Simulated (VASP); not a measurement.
Level of theory: PBE GGA, VASP's PBE PAW potentials (set 64) (plane waves; VASP).

A VASP calculation is set up with these files.

File POSCAR:
```
TaC
1
    0.0000000000     2.2300000000     2.2300000000
    2.2300000000     0.0000000000     2.2300000000
    2.2300000000     2.2300000000     0.0000000000
Ta C
1 1
Direct
  0.0000000000   0.0000000000   0.0000000000
  0.5000000000   0.5000000000   0.5000000000
```

KPOINTS:
```
Automatic mesh
0
Gamma
13 13 13
0 0 0
```

**INCAR**
```
SYSTEM=TaC
PREC=Accurate; ENCUT=450; LREAL=F
LASPH=T
EDIFF=1E-6; NELM=100; ALGO=Normal
LMAXMIX=6
ISMEAR=1; SIGMA=0.1
GGA=PE
ISIF=2
LWAVE=F; LCHARG=F
```

POTCAR, in this order: Ta_pv C (PBE.64 set). Program: vasp_std.

At this cut-off the stress carries a Pulay error, which pulls relaxed volumes low. Unless said otherwise, spin-orbit coupling is left out, though it shifts the bands of the heavy elements here.

Estimate the energy per atom (σ→0), pressure, band gap (on the k-mesh).

```
Quantity                                                    Result
------------------------  ----------------------------------------
energy per atom (σ→0)                              -11.103 eV/atom
band gap (on the k-mesh)  none (metal, semimetal or under 0.01 eV)
pressure                                                  3.93 GPa
```

### OSZICAR
```
...
DAV:   7    -0.222314374947E+02    0.53748E-01   -0.32445E-01  2025   0.517E+00    0.588E+00
DAV:   8    -0.222074212169E+02    0.24016E-01   -0.67961E-02  1997   0.248E+00    0.400E-01
DAV:   9    -0.222061235102E+02    0.12977E-02   -0.11910E-02  2110   0.703E-01    0.196E-01
DAV:  10    -0.222058524435E+02    0.27107E-03   -0.18243E-03  2087   0.391E-01    0.292E-02
DAV:  11    -0.222058436635E+02    0.87801E-05   -0.52240E-05  2161   0.819E-02    0.190E-02
DAV:  12    -0.222058406093E+02    0.30542E-05   -0.94114E-06  2144   0.313E-02    0.833E-03
DAV:  13    -0.222058403255E+02    0.28379E-06   -0.32722E-07  1002   0.712E-03
   1 F= -.22205840E+02 E0= -.22205682E+02  d E =-.473513E-03
```

The compound is TaC in the rock salt structure. The cell was not relaxed at this level. The run is one of a series of settings (ENCUT = 450 against the base run), some of them coarse on purpose. The electron count is odd and the run is not spin-polarised, which forces a metal.
